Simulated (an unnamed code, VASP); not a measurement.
## CaS in two plane-wave programs

Aim: how closely do two programs agree when they are given the same cell, functional and k mesh? The cell is generated by rule, not measured, and may not be a known phase. The structure shown is the end of the unnamed-code relaxation below.

Calculated with the unnamed code; plane waves, with VASP 6.6.1 beside it; single point at LDA.

### Step 1. Starting point

The structure is tetragonal, space group I4/mmm (No. 139). Conventional cell: a = 3.967 Å, b = 3.967 Å, c = 5.551 Å, α = 90.00°, β = 90.00°, γ = 90.00°. Nearest to S lie 6 Ca at 2.78 to 2.81 Å. Ca has 6 S at 2.78 to 2.81 Å nearest. Farther neighbours and most contacts between anions are not listed.

### Step 2. The unnamed code: relaxation, LDA

The unnamed code runs on its default PAW (the set named soft_2) files.

This run makes the geometry at which the two programs are then compared.

input.yaml reads:

```yaml
crystal:
  lattice:
    - [3.967, 0.0, 0.0]
    - [0.0, 3.967, 0.0]
    - [0.0, 0.0, 5.7798703586]
  atoms:
    - { symbol: S, position: [0.0, 0.0, 0.0] }
    - { symbol: Ca, position: [0.5, 0.5, 0.0] }
    - { symbol: S, position: [0.5, 0.5, 0.5] }
    - { symbol: Ca, position: [0.0, 0.0, 0.5] }
kpoints:
  mp_grid: { grid: [6, 6, 4] }
scf:
  occupations: { method: fixed }
  max_iter: 120
hamiltonian:
  xc: lda
output: {}
relax:
  f_tol: 0.01
  max_steps: 40
  cell: { fix: [a, b, angles] }
```

Launch:

```sh
$ dft run input.yaml --threads 8 --pin off --max-ram 20480MiB --backend cpu --events-out ev --progress --plain --runs-dir out
```

Numbers of over 12 decimals in the logs are rounded to 6 here.

Log:

```text
Engine: dft, aarch64-unknown-linux-gnu
Pseudopotentials: kind: paw
Pseudopotential: S, paw, valence charge 6, recommended cutoff 420 eV (normal), S.paw
Pseudopotential: Ca, paw, valence charge 10, recommended cutoff 420 eV (normal), Ca.paw
Functional definition: SPW92
  exchange = slater_x
  correlation = pw_c
Crystal: 4 atoms, lattice volume = 90.958 Å³
Basis set: ecut = 420 eV, 1803 PW (Γ)
Bands: 20, of which v1, the nominal top of the filled ones, is band 16 counted from 1 (15 counted from 0)
Symmetry: 32 space group operations
Space group: I4/mmm (ITA 139), of the structure as read, at distance tolerance 4.5e-5 Å
k-points: 30 of 144
Non-local potential: S, projectors of the file, l = 0: 2, l = 1: 2, l = 2: 2
Non-local potential: Ca, projectors of the file, l = 0: 3, l = 1: 2, l = 2: 2
PAW form: soft (Blöchl's): semilocal exchange-correlation on the pseudo side does not see the compensation charge
PAW frozen core: S, regenerated for the run's functional, and the local potential with it (the file was generated under x = pbe(κ = 0.804, μ = 0.219515), c = pbe(β = 0.066725))
PAW frozen core: Ca, regenerated for the run's functional, and the local potential with it (the file was generated under x = pbe(κ = 0.804, μ = 0.219515), c = pbe(β = 0.066725))
PAW one-centre angular grid: S, 110 points (default); XC on 64 Gauss nodes
PAW one-centre angular grid: Ca, 110 points (default); XC on 64 Gauss nodes
Initial density: superposition of atomic densities (neutral atoms: chi_scale 0, normalization atom), corrected by the library's trained network
Initial wavefunctions: pseudopotential atomic-orbital guess
Functional: x = slater, c = lda
SCF iter   1: F=—  HF=-5293.341084 eV  |F-HF|=—  |Δ(HF+E_count)|=         —  Δρ=5.75e-3  dr2=3.07e-2  ethr=1.77e-3  ⟨swp⟩=4.5  Hψ=2611  notcnv=0  defer=42
preconditioner: auto → Resta (q_TF=auto, 2.292 Å⁻¹)  ε∞=2.8  [insulator: Δε(μ)=2.013 eV  Ē_g=15.363 eV  n_scr=20 (ndim 8)  ℏωp=20.6 eV  f_vac=0.000  ε∞_Penn≈2.8]
SCF iter   2: F=—  HF=-5293.333505 eV  |F-HF|=—  |Δ(HF+E_count)|=   7.58e-3  Δρ=3.02e-3  dr2=6.49e-3  ethr=9.60e-5  ⟨swp⟩=2.5  Hψ=1063  notcnv=0  defer=58
SCF iter   3: F=—  HF=-5293.331869 eV  |F-HF|=—  |Δ(HF+E_count)|=   1.64e-3  Δρ=4.50e-4  dr2=1.13e-4  ethr=2.03e-5  ⟨swp⟩=2.1  Hψ=845  notcnv=0  defer=58
SCF iter   4: F=—  HF=-5293.331871 eV  |F-HF|=—  |Δ(HF+E_count)|=   2.00e-6  Δρ=4.91e-5  dr2=2.44e-6  ethr=3.53e-7  ⟨swp⟩=1.4  Hψ=630  notcnv=0  defer=31
SCF iter   5: F=—  HF=-5293.331874 eV  |F-HF|=—  |Δ(HF+E_count)|=   2.38e-6  Δρ=1.97e-5  dr2=5.63e-7  ethr=7.62e-9  ⟨swp⟩=2.3  Hψ=950  notcnv=0  defer=22
SCF iter   6: F=-5293.331873 eV  HF=-5293.331873 eV  |F-HF|=8.19e-11  |Δ(HF+E_count)|=   1.63e-7  Δρ=3.14e-6  dr2=6.91e-9  ethr=3.13e-10  ⟨swp⟩=3.0  Hψ=2353  notcnv=0
SCF 1 converged in 6 iterations: F = -5293.331873 eV  dr2 = 6.91e-9
  greatest PAW one-centre occupation: 0.996 electrons in one spin orbital (limit 2), on the Ca atom at site 3 (counted from 0), in its partial waves of l = 0
relax step   1: F+E_penalty+E_count = -5293.33187343 eV  Δ(F+E_penalty+E_count) = +0.000e0 eV  max|allowed force component| = 6.539e-30 eV/Å  Δτ_max = 0.0000 Å  P = -3.162 GPa  Ω = 90.958 Å³  fix = [a, b, alpha, beta, gamma]  reactions: a -2.225, b -2.225 GPa  (6 SCF iters, dr2 threshold 1.00e-7 eV, accepted)
[...]
relax step   2: F+E_penalty+E_count = -5293.39010837 eV  Δ(F+E_penalty+E_count) = -5.823e-2 eV  max|allowed force component| = 4.172e-30 eV/Å  Δτ_max = 0.0000 Å  P = -0.233 GPa  Ω = 86.524 Å³  energy of the carried Pulay correction = +1.741e-4 eV  fix = [a, b, alpha, beta, gamma]  reactions: a -1.130, b -1.130 GPa  (5 SCF iters, dr2 threshold 4.00e-7 eV, accepted)
[...]
relax step   3: F+E_penalty+E_count = -5293.39367406 eV  Δ(F+E_penalty+E_count) = -3.566e-3 eV  max|allowed force component| = 5.645e-30 eV/Å  Δτ_max = 0.0000 Å  P = -1.071 GPa  Ω = 87.573 Å³  energy of the carried Pulay correction = +1.321e-4 eV  fix = [a, b, alpha, beta, gamma]  reactions: a -1.403, b -1.403 GPa  (5 SCF iters, dr2 threshold 4.00e-7 eV, accepted)
[...]
relax step   4: F+E_penalty+E_count = -5293.39397781 eV  Δ(F+E_penalty+E_count) = -3.038e-4 eV  max|allowed force component| = 2.317e-30 eV/Å  Δτ_max = 0.0000 Å  P = -0.906 GPa  Ω = 87.355 Å³  energy of the carried Pulay correction = +1.408e-4 eV  fix = [a, b, alpha, beta, gamma]  reactions: a -1.346, b -1.346 GPa  (3 SCF iters, dr2 threshold 4.00e-7 eV, accepted)
[...]
relax step   5: F+E_penalty+E_count = -5293.39385433 eV  Δ(F+E_penalty+E_count) = +1.235e-4 eV  max|allowed force component| = 2.256e-30 eV/Å  Δτ_max = 0.0000 Å  P = -0.906 GPa  Ω = 87.355 Å³  fix = [a, b, alpha, beta, gamma]  reactions: a -1.347, b -1.347 GPa  stress off target by 2.45e-2 GPa on what of the cell is left free  SCF on the basis re-selected at this cell (its energy is not comparable with the rows above)  (5 SCF iters)
basis re-selected at this cell: Δ(F+E_penalty+E_count) = +1.235e-4 eV, ΔP = -0.000 GPa vs the last step (what re-selecting the basis moved, of the pressure what is left beyond the Pulay correction that the steps carried, after the strain that the cell walked since its last selection, with what the two solves' SCF thresholds leave and, on support functions, any second-order correction that the steps lacked; it is no m [...]
SCF converged after 5 iterations
Free energy (F): -5293.393854 eV
Harris-Foulkes:  -5293.393854 eV  (|F-HF|=1.82e-12)
Internal energy: -5293.393854 eV  (E = F + TS)
E sigma→0 (E₀):  -5293.393854 eV
Fermi energy:    6.344229 eV
--- Per-component energies (eV) ---
  E_band       = -253.918390
  E_kinetic    = 774.789973
  E_local      = -1605.329041  (includes V_loc(G=0)·N_el)
  E_nonlocal   = 192.416348
  E_hartree    = 523.879784
  E_xc         = -466.879292
  E_vxc        = -520.609266  (∫ρ·V_xc dr)
  E_paw        = -2770.261101  (= ΣΔE_a)
  E_vpaw       = -142.945914  (= ΣTr[D̂ρ^β])
  E_aug_tail   = -0.000007  (compensation charges beyond the density's cutoff)
  E_ewald      = -1942.883245
  E_core_change = 0.872727  (= ΣΔE_core)
  E_smearing   = -0.000000  (= −TS)
  E_closure    = -0.000000  (closes the sum)
  Σ components = -5293.393854   (vs F -5293.393854, Δ=0.00e0)
--- Forces (eV/Å), atoms counted from 1 ---
  atom   1  S     -0.00000000    -0.00000000     0.00000000
  atom   2  Ca     0.00000000    -0.00000000     0.00000000
  atom   3  S      0.00000000    -0.00000000     0.00000000
  atom   4  Ca     0.00000000     0.00000000     0.00000000
  max |Σ_I F_I| component: 4.29e-30 eV/Å
--- Stress (GPa, compression-positive) ---
       -1.347021       0.000000       0.000000
        0.000000      -1.347021       0.000000
        0.000000       0.000000      -0.024489
  P = ⅓ Tr σ = -0.9062 GPa (-9.062 kbar)
--- Relaxed structure (4 steps of the walk, 4 accepted, 1 SCFs on fresh bases) ---
  F+E_penalty+E_count = -5293.39385433 eV   max|allowed force component| = 2.256e-30 eV/Å   (the final SCF, on the basis selected at the relaxed cell)
  cell:  # Å, volume = 87.3551 Å³
    - [3.967, 0, 0.0]
    - [0, 3.967, 0.0]
    - [0.0, 0.0, 5.550908]
  atoms:
    - { symbol: S, position: [0, 0, 0] }
    - { symbol: Ca, position: [0.5, 0.5, 0] }
    - { symbol: S, position: [0.5, 0.5, 0.5] }
    - { symbol: Ca, position: [0, 0, 0.5] }
```

Run time: 2 s. Hardware: 8 threads of Arm Neoverse V1, shared host; peak memory 0.41 GiB.

### Step 3. VASP: single point, LDA

The same cell, functional (in two slightly different forms) and mesh now go to VASP, with its own data sets and cutoff.

Lines of VASP's logs that name or quote its potential files are left out.

INCAR reads:

```
SYSTEM = CaS
PREC = Accurate
ENCUT = 400
EDIFF = 1E-06
NELM = 100
ISMEAR = 0
SIGMA = 0.01
LREAL = .FALSE.
ALGO = Normal
GGA = CA
NBANDS = 22
LORBIT = 11
LWAVE = .FALSE.
LCHARG = .FALSE.
KPAR = 4
ISIF = 2
```

POSCAR reads:

```
CaS
1.0
    3.9670000000      0.0000000000      0.0000000000
    0.0000000000      3.9670000000      0.0000000000
    0.0000000000      0.0000000000      5.5509075989
S Ca
2 2
Direct
    0.0000000000      0.0000000000      0.0000000000
    0.5000000000      0.5000000000      0.5000000000
    0.5000000000      0.5000000000      0.0000000000
    0.0000000000      0.0000000000      0.5000000000
```

KPOINTS reads:

```
Automatic mesh
0
Gamma
6 6 4
0 0 0
```

The projector-augmented-wave data sets are S and Ca_sv (LDA family, release 64).

Launch:

```sh
$ mpirun -np 4 vasp_std
```

Log:

```text
[banner, memory and clock lines left out]
running    4 mpi-ranks, on    1 nodes
 distrk:  each k-point on    1 cores,    4 groups
 distr:  one band on    1 cores,    1 groups

 POSCAR found type information on POSCAR S Ca
 POSCAR found :  2 types and       4 ions
 LDA part: xc-table for (Slater(with rela. corr.)+CA(PZ))
 , standard interpolation
 POSCAR, INCAR and KPOINTS ok, starting setup
 FFT: planning ... GRIDC
 FFT: planning ... GRID_SOFT
 FFT: planning ... GRID
 WAVECAR not read
 entering main loop
       N       E                     dE             d eps       ncg     rms          rms(c)
DAV:   1     0.234452802966E+03    0.23445E+03   -0.13489E+04  1320   0.112E+03
DAV:   2    -0.497349044920E+01   -0.23943E+03   -0.22869E+03  1512   0.335E+02
DAV:   3    -0.225039727967E+02   -0.17530E+02   -0.17404E+02  2208   0.751E+01
DAV:   4    -0.234241536053E+02   -0.92018E+00   -0.91886E+00  2030   0.152E+01
DAV:   5    -0.234531721390E+02   -0.29019E-01   -0.29015E-01  1908   0.208E+00    0.739E+00
DAV:   6    -0.229287686046E+02    0.52440E+00   -0.12630E+00  1658   0.433E+00    0.506E+00
DAV:   7    -0.228683632018E+02    0.60405E-01   -0.29010E-01  1868   0.262E+00    0.221E+00
DAV:   8    -0.228628836195E+02    0.54796E-02   -0.46161E-02  1866   0.140E+00    0.277E-01
DAV:   9    -0.228622912144E+02    0.59241E-03   -0.35097E-03  1722   0.370E-01    0.122E-01
DAV:  10    -0.228624159108E+02   -0.12470E-03   -0.65500E-04  2516   0.147E-01    0.271E-02
DAV:  11    -0.228624154338E+02    0.47702E-06   -0.10475E-04  1756   0.905E-02    0.960E-03
DAV:  12    -0.228624132455E+02    0.21883E-05   -0.13711E-05  1866   0.264E-02    0.289E-03
DAV:  13    -0.228624132585E+02   -0.13009E-07   -0.35614E-07  1188   0.496E-03
   1 F= -.22862413E+02 E0= -.22862413E+02  d E =-.215239E-33
```

OUTCAR, selected parts (step 3):

```text
ion  position               nearest neighbor table
   1  0.000  0.000  0.000-   4 2.78   4 2.78   3 2.81   3 2.81   3 2.81   3 2.81
   2  0.500  0.500  0.500-   3 2.78   3 2.78   4 2.81   4 2.81   4 2.81   4 2.81
   3  0.500  0.500  0.000-   2 2.78   2 2.78   1 2.81   1 2.81   1 2.81   1 2.81
   4  0.000  0.000  0.500-   1 2.78   1 2.78   2 2.81   2 2.81   2 2.81   2 2.81

  LATTYP: Found a simple tetragonal cell.
 ALAT       =     3.9670000000
 C/A-ratio  =     1.3992708845

 Subroutine GETGRP returns: Found 16 space group operations
 (whereof 16 operations were pure point group operations)

The static configuration has the point symmetry D_4h.

 Found     30 irreducible k-points:

   k-points           NKPTS =     30   k-points in BZ     NKDIM =     30   number of bands    NBANDS=     22

   dimension x,y,z NGX =    28 NGY =   28 NGZ =   36
   dimension x,y,z NGXF=    56 NGYF=   56 NGZF=   72

   ENCUT  =  400.0 eV  29.40 Ry    5.42 a.u.   6.47  6.47  9.05*2*pi/ulx,y,z

   NELECT =      32.0000    total number of electrons

 k-points in reciprocal lattice and weights: Automatic mesh
   0.00000000  0.00000000  0.00000000       0.007
   0.16666667  0.00000000  0.00000000       0.028
   0.33333333  0.00000000  0.00000000       0.028
   0.50000000  0.00000000  0.00000000       0.014
   0.16666667  0.16666667  0.00000000       0.028
   0.33333333  0.16666667  0.00000000       0.056
   0.50000000  0.16666667  0.00000000       0.028
   0.33333333  0.33333333  0.00000000       0.028
   0.50000000  0.33333333  0.00000000       0.028
[...]
0.50000000  0.33333333  0.50000000       0.028
   0.50000000  0.50000000  0.50000000       0.007

 average (electrostatic) potential at core
       1 -87.0762       2 -87.0762       3 -44.5212       4 -44.5212

 E-fermi :   3.0652

 k-point     1 :       0.0000    0.0000    0.0000
  band No.  band energies     occupation
    ...
     12       2.0883      2.00000
     13       2.0883      2.00000
     14       2.9692      2.00000
     15       2.9692      2.00000
     16       2.9831      2.00000
     17       4.9694      0.00000
     18       6.8881      0.00000
     19       6.8881      0.00000
     20       6.9697      0.00000
     21       7.1941      0.00000
    ...

 k-point     2 :       0.1667    0.0000    0.0000
  band No.  band energies     occupation
    ...
     12       1.4203      2.00000
     13       1.9529      2.00000
     14       2.1361      2.00000
     15       2.6285      2.00000
     16       2.7471      2.00000
     17       5.7148      0.00000
     18       6.9509      0.00000
     19       7.0660      0.00000
     20       7.3796      0.00000
     21       7.7489      0.00000
    ...

 k-point     3 :       0.3333    0.0000    0.0000
  band No.  band energies     occupation
    ...
     12       0.9230      2.00000
     13       0.9953      2.00000
     14       1.7391      2.00000
     15       2.0644      2.00000
     16       2.1655      2.00000
     17       7.2109      0.00000
     18       7.2959      0.00000
     19       7.5719      0.00000
     20       8.1421      0.00000
     21       8.4367      0.00000
    ...

  Total       -0.5997883     -0.5997883      0.1360483      0.0000000     -0.0000000      0.0000000
  in kB      -11.0006956    -11.0006956      2.4952571      0.0000000     -0.0000000      0.0000000
  external PRESSURE =      -6.5020447 kB  Pullay stress =       0.0000000 kB

  energy-cutoff  :      400.00
  volume of cell :       87.36
      direct lattice vectors                 reciprocal lattice vectors
     3.967000000  0.000000000  0.000000000     0.252079657  0.000000000  0.000000000
     0.000000000  3.967000000  0.000000000     0.000000000  0.252079657  0.000000000
     0.000000000  0.000000000  5.550907599     0.000000000  0.000000000  0.180150720

 POSITION                                       TOTAL-FORCE (eV/Angst)
 -----------------------------------------------------------------------------------
      0.00000      0.00000      0.00000         0.000000      0.000000      0.000000
      1.98350      1.98350      2.77545         0.000000      0.000000      0.000000
      1.98350      1.98350      0.00000        -0.000000     -0.000000     -0.000000
      0.00000      0.00000      2.77545         0.000000      0.000000     -0.000000
 -----------------------------------------------------------------------------------
    total drift:                                0.000000      0.000000      0.000000

  FREE ENERGIE OF THE ION-ELECTRON SYSTEM (eV)
  ---------------------------------------------------
  free  energy   TOTEN  =       -22.8624132585 eV

  energy  without entropy=      -22.8624132585  energy(sigma->0) =      -22.86241326

 total charge
# of ion       s       p       d       tot
------------------------------------------
    1        1.315   2.472   0.000   3.786
    2        1.315   2.472   0.000   3.786
    3        2.036   5.855   0.278   8.170
    4        2.036   5.855   0.278   8.170
--------------------------------------------------
tot          6.702  16.654   0.556  23.912

[... 3 further parts left out ...]
```

The run ends at a pressure of -0.65 GPa.

### Step 4. Comparison

Known differences besides the potentials themselves: the two LDA forms differ slightly; fixed occupations in the unnamed code, narrow Gaussian smearing in VASP; the cutoff is 420 eV in the unnamed code and 400 eV in VASP; VASP's log shows a relativistic correction to its local exchange, the unnamed code's none; the unnamed code's pressure holds a Pulay correction, VASP's none. Total energies have different zeros and are not compared.

The two programs side by side:

| quantity | unnamed code | VASP | difference |
| --- | --- | --- | --- |
| pressure (GPa) | -0.91 | -0.65 | -0.26 |
| gap on the k mesh (eV) | 1.999 | 1.986 | +0.012 |

A gap on the mesh is an upper bound, since the band edges may lie between its points.

### Step 5. Outcome

| Property | Result |
| --- | --- |
| difference in gap on the k mesh (single point, LDA) | 0.012 eV |

What this shows: The difference in gap on the k mesh is 0.012 eV (single point, LDA), within the 0.08 eV picked in this series as the mark of a large difference. How closely two codes agree says nothing of how well the functional describes the real material.

[Lines on the potential files, build, host, timing and source positions are cut from VASP's logs without a mark.]

[Logs are printed without paths, hosts, clocks, repeated set-up lines and the standing remarks that a program may print on its own settings, such as how far it seeks lower states.]

[Hosts, paths, dates, database ids (printed as entryN), source tags and the programs' standing remarks are cut or masked in the printed files.]
